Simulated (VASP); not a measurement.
# Ni3Pt with r2SCAN + rVV10: from relaxation to properties, part 7 of 15

Aim: relax Ni3Pt, then compute properties on the relaxed cell. The start is a computed cell from the Materials Project.

VASP 6.6.1, plane waves and PAW; the level of theory is named at each step.

Still holding for the runs below: The k-mesh is coarse for a metal.

So far, largest spin moment in the PAW sphere (μB): step 2 (magnetic order: ferromagnetic) 0.877; step 4 (magnetic order: antiferromagnetic, q = (0, 0, 1/2)) 0.736; step 5 (magnetic order: antiferromagnetic, q = (1/2, 1/2, 1/2)) 0.583; step 6 (magnetic order: antiferromagnetic, q = (1/2, 1/2, 0)) 0.708.

## 8. Relaxing cell and atoms (r2SCAN + rVV10)

This step: r2SCAN with rVV10, spin-polarised from a ferromagnetic start; plane waves and PAW (Ni, Pt) (VASP 6.6.1).

System of this step: Ni3Pt. It takes space group Pm-3m (No. 221, cubic). The conventional cell has a = 3.625 Å, b = 3.625 Å, c = 3.625 Å, α = 90.00°, β = 90.00°, γ = 90.00°. Nearest to Ni lie 8 Ni at 2.56 Å and 4 Pt at 2.56 Å. Nearest to Pt lie 12 Ni at 2.56 Å. Farther neighbours are not listed.

The start need not lie at this functional's minimum. ISIF = 3 frees volume, shape and positions, and EDIFFG sets the threshold on forces and stress at which the search stops.

INCAR

```
SYSTEM = Ni3Pt
PREC = Accurate
ENCUT = 400
EDIFF = 1E-06
NELM = 100
ISMEAR = 1
SIGMA = 0.2
LREAL = .FALSE.
ALGO = Normal
METAGGA = R2SCAN
LUSE_VDW = .TRUE.
IVDW_NL = 2
BPARAM = 11.95
CPARAM = 0.0093
LASPH = .TRUE.
NBANDS = 30
ISPIN = 2
MAGMOM = 0.88 0.88 0.88 0.34
LMAXMIX = 4
LORBIT = 11
LWAVE = .FALSE.
LCHARG = .FALSE.
KPAR = 8
IBRION = 2
NSW = 60
ISIF = 3
EDIFFG = -0.01
```

POSCAR

```
Ni3Pt
1.0
    3.6245667900      0.0000000000      0.0000000000
    0.0000000000      3.6245667900      0.0000000000
    0.0000000000      0.0000000000      3.6245667900
Ni Pt
3 1
Direct
    0.5000000000      0.0000000000      0.5000000000
    0.0000000000      0.5000000000      0.5000000000
    0.5000000000      0.5000000000      0.0000000000
    0.0000000000      0.0000000000      0.0000000000
```

KPOINTS

```
Automatic mesh
0
Gamma
6 6 6
0 0 0
```

Potentials, in the order of the species: Ni and Pt (PBE family, release 64).

Run with:

```
> mpirun -np 8 vasp_std
```

Output:

```text
[... set-up lines as in an earlier step ...]
 entering main loop
       N       E                     dE             d eps       ncg     rms          rms(c)
Total rVV10 correction in eV:      0.9634267    45.9826634
Total rVV10 correction in eV:      0.9634267    45.9826634
Total rVV10 correction in eV:      0.9634267    45.9826634
Total rVV10 correction in eV:      0.9634267    45.9826634
Total rVV10 correction in eV:      0.9634267    45.9826634
Total rVV10 correction in eV:      0.9634267    45.9826634
Total rVV10 correction in eV:      0.9634267    45.9826634
Total rVV10 correction in eV:      0.9634267    45.9826634
DAV:   1     0.183771359169E+03    0.18377E+03   -0.15537E+04  2480   0.150E+03
DAV:   2    -0.800921766248E+02   -0.26386E+03   -0.24836E+03  2442   0.321E+02
DAV:   3    -0.967700083032E+02   -0.16678E+02   -0.15985E+02  2658   0.100E+02
DAV:   4    -0.970431766039E+02   -0.27317E+00   -0.27285E+00  2738   0.125E+01
DAV:   5    -0.970538450789E+02   -0.10668E-01   -0.10668E-01  3058   0.214E+00    0.234E+01
Total rVV10 correction in eV:      0.8793500    45.9826631
Total rVV10 correction in eV:      0.8793500    45.9826631
Total rVV10 correction in eV:      0.8793500    45.9826631
Total rVV10 correction in eV:      0.8793500    45.9826631
Total rVV10 correction in eV:      0.8793500    45.9826631
Total rVV10 correction in eV:      0.8793500    45.9826631
Total rVV10 correction in eV:      0.8793500    45.9826631
Total rVV10 correction in eV:      0.8793500    45.9826631
DAV:   6    -0.907642646761E+02    0.62896E+01   -0.36158E+01  2634   0.108E+02    0.250E+01
Total rVV10 correction in eV:      0.8969018    45.9826633
Total rVV10 correction in eV:      0.8969018    45.9826633
Total rVV10 correction in eV:      0.8969018    45.9826633
Total rVV10 correction in eV:      0.8969018    45.9826633
Total rVV10 correction in eV:      0.8969018    45.9826633
Total rVV10 correction in eV:      0.8969018    45.9826633
Total rVV10 correction in eV:      0.8969018    45.9826633
Total rVV10 correction in eV:      0.8969018    45.9826633
DAV:   7    -0.870073976553E+02    0.37569E+01   -0.24463E+01  3008   0.764E+01    0.862E+00
Total rVV10 correction in eV:      0.8963531    45.9826631
Total rVV10 correction in eV:      0.8963531    45.9826631
Total rVV10 correction in eV:      0.8963531    45.9826631
Total rVV10 correction in eV:      0.8963531    45.9826631
Total rVV10 correction in eV:      0.8963531    45.9826631
Total rVV10 correction in eV:      0.8963531    45.9826631
Total rVV10 correction in eV:      0.8963531    45.9826631
Total rVV10 correction in eV:      0.8963531    45.9826631
DAV:   8    -0.868716218698E+02    0.13578E+00   -0.70711E-01  3140   0.101E+01    0.428E+00
Total rVV10 correction in eV:      0.8926368    45.9826631
Total rVV10 correction in eV:      0.8926368    45.9826631
Total rVV10 correction in eV:      0.8926368    45.9826631
Total rVV10 correction in eV:      0.8926368    45.9826631
Total rVV10 correction in eV:      0.8926368    45.9826631
Total rVV10 correction in eV:      0.8926368    45.9826631
Total rVV10 correction in eV:      0.8926368    45.9826631
Total rVV10 correction in eV:      0.8926368    45.9826631
DAV:   9    -0.868296008023E+02    0.42021E-01   -0.26749E-01  3534   0.754E+00    0.142E+00
Total rVV10 correction in eV:      0.8903638    45.9826631
Total rVV10 correction in eV:      0.8903638    45.9826631
Total rVV10 correction in eV:      0.8903638    45.9826631
Total rVV10 correction in eV:      0.8903638    45.9826631
Total rVV10 correction in eV:      0.8903638    45.9826631
Total rVV10 correction in eV:      0.8903638    45.9826631
Total rVV10 correction in eV:      0.8903638    45.9826631
Total rVV10 correction in eV:      0.8903638    45.9826631
DAV:  10    -0.868292303586E+02    0.37044E-03   -0.46607E-02  2564   0.215E+00    0.616E-01
Total rVV10 correction in eV:      0.8880969    45.9826630
Total rVV10 correction in eV:      0.8880969    45.9826630
Total rVV10 correction in eV:      0.8880969    45.9826630
Total rVV10 correction in eV:      0.8880969    45.9826630
Total rVV10 correction in eV:      0.8880969    45.9826630
Total rVV10 correction in eV:      0.8880969    45.9826630
Total rVV10 correction in eV:      0.8880969    45.9826630
Total rVV10 correction in eV:      0.8880969    45.9826630
DAV:  11    -0.868286053547E+02    0.62500E-03   -0.12138E-02  2760   0.974E-01    0.242E-01
Total rVV10 correction in eV:      0.8873664    45.9826630
Total rVV10 correction in eV:      0.8873664    45.9826630
Total rVV10 correction in eV:      0.8873664    45.9826630
Total rVV10 correction in eV:      0.8873664    45.9826630
Total rVV10 correction in eV:      0.8873664    45.9826630
Total rVV10 correction in eV:      0.8873664    45.9826630
Total rVV10 correction in eV:      0.8873664    45.9826630
Total rVV10 correction in eV:      0.8873664    45.9826630
DAV:  12    -0.868290271331E+02   -0.42178E-03   -0.13327E-03  2842   0.590E-01    0.128E-01
Total rVV10 correction in eV:      0.8874890    45.9826630
Total rVV10 correction in eV:      0.8874890    45.9826630
Total rVV10 correction in eV:      0.8874890    45.9826630
Total rVV10 correction in eV:      0.8874890    45.9826630
Total rVV10 correction in eV:      0.8874890    45.9826630
Total rVV10 correction in eV:      0.8874890    45.9826630
Total rVV10 correction in eV:      0.8874890    45.9826630
Total rVV10 correction in eV:      0.8874890    45.9826630
DAV:  13    -0.868290063798E+02    0.20753E-04   -0.18127E-04  2638   0.133E-01    0.776E-02
Total rVV10 correction in eV:      0.8876411    45.9826630
Total rVV10 correction in eV:      0.8876411    45.9826630
Total rVV10 correction in eV:      0.8876411    45.9826630
Total rVV10 correction in eV:      0.8876411    45.9826630
Total rVV10 correction in eV:      0.8876411    45.9826630
Total rVV10 correction in eV:      0.8876411    45.9826630
Total rVV10 correction in eV:      0.8876411    45.9826630
Total rVV10 correction in eV:      0.8876411    45.9826630
DAV:  14    -0.868290143548E+02   -0.79750E-05   -0.57798E-05  2792   0.710E-02    0.305E-02
Total rVV10 correction in eV:      0.8877145    45.9826630
Total rVV10 correction in eV:      0.8877145    45.9826630
Total rVV10 correction in eV:      0.8877145    45.9826630
Total rVV10 correction in eV:      0.8877145    45.9826630
Total rVV10 correction in eV:      0.8877145    45.9826630
Total rVV10 correction in eV:      0.8877145    45.9826630
Total rVV10 correction in eV:      0.8877145    45.9826630
Total rVV10 correction in eV:      0.8877145    45.9826630
DAV:  15    -0.868290227298E+02   -0.83750E-05   -0.22166E-05  3110   0.501E-02    0.885E-03
[...]
Total rVV10 correction in eV:      0.8730336    45.9826714
Total rVV10 correction in eV:      0.8730336    45.9826714
Total rVV10 correction in eV:      0.8730336    45.9826714
Total rVV10 correction in eV:      0.8730336    45.9826714
Total rVV10 correction in eV:      0.8730336    45.9826714
Total rVV10 correction in eV:      0.8730336    45.9826714
   2 F= -.86823028E+02 E0= -.86825091E+02  d E =0.599951E-02  mag=     2.8926
 trial-energy change:    0.006000  1 .order    0.005942   -0.018771    0.030655
 step:   0.3781(harm=  0.3798)  dis= 0.00000  next Energy=   -86.832574 (dE=-0.355E-02)
 bond charge predicted
       N       E                     dE             d eps       ncg     rms          rms(c)
Total rVV10 correction in eV:      0.8739506    45.9826714
Total rVV10 correction in eV:      0.8739506    45.9826714
Total rVV10 correction in eV:      0.8739506    45.9826714
Total rVV10 correction in eV:      0.8739506    45.9826714
Total rVV10 correction in eV:      0.8739506    45.9826714
Total rVV10 correction in eV:      0.8739506    45.9826714
Total rVV10 correction in eV:      0.8739506    45.9826714
Total rVV10 correction in eV:      0.8739506    45.9826714
DAV:   1    -0.869949014325E+02   -0.17187E+00   -0.17033E+00  2670   0.173E+01    0.351E+00
Total rVV10 correction in eV:      0.8870845    45.9826668
Total rVV10 correction in eV:      0.8870845    45.9826668
Total rVV10 correction in eV:      0.8870845    45.9826668
Total rVV10 correction in eV:      0.8870845    45.9826668
Total rVV10 correction in eV:      0.8870845    45.9826668
Total rVV10 correction in eV:      0.8870845    45.9826668
Total rVV10 correction in eV:      0.8870845    45.9826668
Total rVV10 correction in eV:      0.8870845    45.9826668
DAV:   2    -0.869376684101E+02    0.57233E-01   -0.98017E-01  2682   0.195E+01    0.323E+00
Total rVV10 correction in eV:      0.8834780    45.9826667
Total rVV10 correction in eV:      0.8834780    45.9826667
Total rVV10 correction in eV:      0.8834780    45.9826667
Total rVV10 correction in eV:      0.8834780    45.9826667
Total rVV10 correction in eV:      0.8834780    45.9826667
Total rVV10 correction in eV:      0.8834780    45.9826667
Total rVV10 correction in eV:      0.8834780    45.9826667
Total rVV10 correction in eV:      0.8834780    45.9826667
DAV:   3    -0.868368720802E+02    0.10080E+00   -0.28620E-01  2890   0.124E+01    0.100E+00
Total rVV10 correction in eV:      0.8832858    45.9826668
Total rVV10 correction in eV:      0.8832858    45.9826668
Total rVV10 correction in eV:      0.8832858    45.9826668
Total rVV10 correction in eV:      0.8832858    45.9826668
Total rVV10 correction in eV:      0.8832858    45.9826668
Total rVV10 correction in eV:      0.8832858    45.9826668
Total rVV10 correction in eV:      0.8832858    45.9826668
Total rVV10 correction in eV:      0.8832858    45.9826668
DAV:   4    -0.868339526941E+02    0.29194E-02   -0.15769E-02  3394   0.178E+00    0.451E-01
Total rVV10 correction in eV:      0.8827009    45.9826668
Total rVV10 correction in eV:      0.8827009    45.9826668
Total rVV10 correction in eV:      0.8827009    45.9826668
Total rVV10 correction in eV:      0.8827009    45.9826668
Total rVV10 correction in eV:      0.8827009    45.9826668
Total rVV10 correction in eV:      0.8827009    45.9826668
Total rVV10 correction in eV:      0.8827009    45.9826668
Total rVV10 correction in eV:      0.8827009    45.9826668
DAV:   5    -0.868327908876E+02    0.11618E-02   -0.14814E-03  3254   0.395E-01    0.250E-01
Total rVV10 correction in eV:      0.8823209    45.9826668
Total rVV10 correction in eV:      0.8823209    45.9826668
Total rVV10 correction in eV:      0.8823209    45.9826668
Total rVV10 correction in eV:      0.8823209    45.9826668
Total rVV10 correction in eV:      0.8823209    45.9826668
Total rVV10 correction in eV:      0.8823209    45.9826668
Total rVV10 correction in eV:      0.8823209    45.9826668
Total rVV10 correction in eV:      0.8823209    45.9826668
DAV:   6    -0.868325023153E+02    0.28857E-03   -0.67639E-04  2754   0.261E-01    0.837E-02
Total rVV10 correction in eV:      0.8823600    45.9826668
Total rVV10 correction in eV:      0.8823600    45.9826668
Total rVV10 correction in eV:      0.8823600    45.9826668
Total rVV10 correction in eV:      0.8823600    45.9826668
Total rVV10 correction in eV:      0.8823600    45.9826668
Total rVV10 correction in eV:      0.8823600    45.9826668
Total rVV10 correction in eV:      0.8823600    45.9826668
Total rVV10 correction in eV:      0.8823600    45.9826668
DAV:   7    -0.868325215207E+02   -0.19205E-04   -0.98704E-05  3016   0.991E-02    0.434E-02
Total rVV10 correction in eV:      0.8822560    45.9826668
Total rVV10 correction in eV:      0.8822560    45.9826668
Total rVV10 correction in eV:      0.8822560    45.9826668
Total rVV10 correction in eV:      0.8822560    45.9826668
Total rVV10 correction in eV:      0.8822560    45.9826668
Total rVV10 correction in eV:      0.8822560    45.9826668
Total rVV10 correction in eV:      0.8822560    45.9826668
Total rVV10 correction in eV:      0.8822560    45.9826668
DAV:   8    -0.868325258814E+02   -0.43607E-05   -0.23094E-05  3208   0.670E-02    0.208E-02
Total rVV10 correction in eV:      0.8822168    45.9826668
Total rVV10 correction in eV:      0.8822168    45.9826668
Total rVV10 correction in eV:      0.8822168    45.9826668
Total rVV10 correction in eV:      0.8822168    45.9826668
Total rVV10 correction in eV:      0.8822168    45.9826668
Total rVV10 correction in eV:      0.8822168    45.9826668
Total rVV10 correction in eV:      0.8822168    45.9826668
Total rVV10 correction in eV:      0.8822168    45.9826668
DAV:   9    -0.868325316169E+02   -0.57355E-05   -0.45277E-06  2566   0.257E-02    0.731E-03
Total rVV10 correction in eV:      0.8821967    45.9826668
Total rVV10 correction in eV:      0.8821967    45.9826668
Total rVV10 correction in eV:      0.8821967    45.9826668
Total rVV10 correction in eV:      0.8821967    45.9826668
Total rVV10 correction in eV:      0.8821967    45.9826668
Total rVV10 correction in eV:      0.8821967    45.9826668
Total rVV10 correction in eV:      0.8821967    45.9826668
Total rVV10 correction in eV:      0.8821967    45.9826668
DAV:  10    -0.868325346802E+02   -0.30633E-05   -0.10436E-06  1322   0.180E-02    0.268E-03
Total rVV10 correction in eV:      0.8821926    45.9826668
Total rVV10 correction in eV:      0.8821926    45.9826668
Total rVV10 correction in eV:      0.8821926    45.9826668
Total rVV10 correction in eV:      0.8821926    45.9826668
Total rVV10 correction in eV:      0.8821926    45.9826668
Total rVV10 correction in eV:      0.8821926    45.9826668
Total rVV10 correction in eV:      0.8821926    45.9826668
Total rVV10 correction in eV:      0.8821926    45.9826668
DAV:  11    -0.868325350635E+02   -0.38331E-06   -0.28258E-07  1290   0.495E-03
Total rVV10 correction in eV:      0.8821925    45.9826668
Total rVV10 correction in eV:      0.8821925    45.9826668
Total rVV10 correction in eV:      0.8821925    45.9826668
Total rVV10 correction in eV:      0.8821925    45.9826668
Total rVV10 correction in eV:      0.8821925    45.9826668
Total rVV10 correction in eV:      0.8821925    45.9826668
Total rVV10 correction in eV:      0.8821925    45.9826668
Total rVV10 correction in eV:      0.8821925    45.9826668
Total rVV10 correction in eV:      0.8821904    45.9826668
Total rVV10 correction in eV:      0.8821904    45.9826668
Total rVV10 correction in eV:      0.8821904    45.9826668
Total rVV10 correction in eV:      0.8821904    45.9826668
Total rVV10 correction in eV:      0.8821904    45.9826668
Total rVV10 correction in eV:      0.8821904    45.9826668
Total rVV10 correction in eV:      0.8821904    45.9826668
Total rVV10 correction in eV:      0.8821904    45.9826668
   3 F= -.86832535E+02 E0= -.86834506E+02  d E =-.350718E-02  mag=     2.8929
 curvature:  -0.19 expect dE=-0.856E-06 dE for cont linesearch -0.856E-06
 trial: gam=-0.01526 g(F)=  0.650E-64 g(S)=  0.451E-05 ort = 0.291E-03 (trialstep = 0.876E+00)
 search vector abs. value=  0.118E-08
 reached required accuracy - stopping structural energy minimisation
```

The job ended after 3.7 min (8 MPI ranks of AMD EPYC 7R43, shared host; peak memory 1.8 GiB).

From OUTCAR (step 8):

```text
   NELECT =      40.0000    total number of electrons

 E-fermi :  10.0632

 spin component 1
 k-point     1 :       0.0000    0.0000    0.0000
  band No.  band energies     occupation
    ...
     17       9.4269      1.00003
     18       9.4269      1.00003
     19       9.7486      1.02433
     20       9.7486      1.02433
     21       9.7486      1.02433
     22      12.3561     -0.00000
     23      12.3561     -0.00000
     24      12.3561     -0.00000
     25      18.4773      0.00000
     26      20.8608      0.00000
    ...

 k-point     2 :       0.1667    0.0000    0.0000
  band No.  band energies     occupation
    ...
     17       9.1252      1.00000
     18       9.1252      1.00000
     19       9.1935      1.00000
     20       9.2908      1.00000
     21       9.7376      1.02179
     22      10.8289     -0.00000
     23      13.5357     -0.00000
     24      13.5357     -0.00000
     25      19.1087      0.00000
     26      20.5495      0.00000
    ...

  Total       -0.0111651     -0.0111651     -0.0111651      0.0000000     -0.0000000      0.0000000
  in kB       -0.3793954     -0.3793954     -0.3793954      0.0000000     -0.0000000      0.0000000
  external PRESSURE =      -0.3793954 kB  Pullay stress =       0.0000000 kB

 POSITION                                       TOTAL-FORCE (eV/Angst)
 -----------------------------------------------------------------------------------
      1.80633      0.00000      1.80633        -0.000000     -0.000000      0.000000
     -0.00000      1.80633      1.80633         0.000000     -0.000000      0.000000
      1.80633      1.80633      0.00000        -0.000000      0.000000      0.000000
      0.00000      0.00000      0.00000        -0.000000      0.000000      0.000000
 -----------------------------------------------------------------------------------
    total drift:                                0.000000     -0.000000     -0.000000

  FREE ENERGIE OF THE ION-ELECTRON SYSTEM (eV)
  ---------------------------------------------------
  free  energy   TOTEN  =       -86.8325350635 eV

  energy  without entropy=      -86.8384477383  energy(sigma->0) =      -86.83450596

 reached required accuracy - stopping structural energy minimisation

 magnetization (x)
# of ion       s       p       d       tot
------------------------------------------
    1       -0.005  -0.029   0.908   0.874
    2       -0.005  -0.029   0.908   0.874
    3       -0.005  -0.029   0.908   0.874
    4       -0.010  -0.052   0.401   0.339
--------------------------------------------------
tot         -0.026  -0.139   3.127   2.962

[... 7 parts as in an earlier step ...]

[... 15 further parts left out ...]
```

CONTCAR:

```
Ni3Pt
   1.00000000000000
     3.6126604685243962    0.0000000000000000    0.0000000000000000
    -0.0000000000000000    3.6126604685243962    0.0000000000000000
    -0.0000000000000000   -0.0000000000000000    3.6126604685243962
  Ni              Pt
     3     1
Direct
     0.5000000000000000    0.0000000000000000    0.5000000000000000
     0.0000000000000000    0.5000000000000000    0.5000000000000000
     0.5000000000000000    0.5000000000000000    0.0000000000000000
     0.0000000000000000    0.0000000000000000    0.0000000000000000
```

The magnetic order is the lowest of the few collinear ones that converged above; longer or canted patterns were not tried. The run keeps the 48 symmetry operations of its start, so it cannot find a distortion of lower symmetry.

Relaxation path:

| step | energy less that of the first step (eV) | largest force (eV/Å) | pressure (GPa) | volume (Å³) |
| --- | --- | --- | --- | --- |
| 1 | 0.0000 | 0.0000 | -2.42 | 47.62 |
| 2 | 0.0060 | 0.0000 | 4.06 | 46.39 |
| 3 | -0.0035 | 0.0000 | -0.04 | 47.15 |

| conventional cell, symmetrised | before | after | change |
| --- | --- | --- | --- |
| a (Å) | 3.625 | 3.613 | -0.3 % |
| b (Å) | 3.625 | 3.613 | -0.3 % |
| c (Å) | 3.625 | 3.613 | -0.3 % |
| volume (Å³/atom) | 11.90 | 11.79 | -1.0 % |

The relaxed structure:

```xyz
4
Lattice="3.6127 0.0000 0.0000 0.0000 3.6127 0.0000 0.0000 0.0000 3.6127" Properties=species:S:1:pos:R:3 pbc="T T T"
Ni    1.8063    0.0000    1.8063
Ni    0.0000    1.8063    1.8063
Ni    1.8063    1.8063    0.0000
Pt    0.0000    0.0000    0.0000
```

This step gave:

- electrons: 40
- bands: 30
- irreducible k-points: 20
- symmetry operations: 48
- free energy (TOTEN): -86.8325 eV
- energy at zero smearing: -86.8345 eV
- Fermi energy: 10.06 eV
- pressure: -0.03794 GPa
- SCF cycles over all ionic steps: 39

Spin moment in the PAW sphere by atom:

| atom | spin moment in the PAW sphere (μB) |
| --- | --- |
| Ni1 | 0.874 |
| Ni2 | 0.874 |
| Ni3 | 0.874 |
| Pt4 | 0.339 |

It ends with forces that vanish by symmetry and a pressure of -0.04 GPa.

(Continued in part 8 of 15.)

[Lines on the potential files, build, host, timing and source positions are cut from VASP's logs without a mark.]

[Logs are printed without paths, hosts, clocks, repeated set-up lines and the standing remarks that a program may print on its own settings, such as how far it seeks lower states.]

[Hosts, paths, dates, database ids (printed as entryN), source tags and the programs' standing remarks are cut or masked in the printed files.]

[A measured line is paired with the nearest computed mode of its activity, which favours agreement.]

[In band tables of VASP the shares of atoms and orbitals are scaled to a sum of 1 inside the atoms' spheres.]
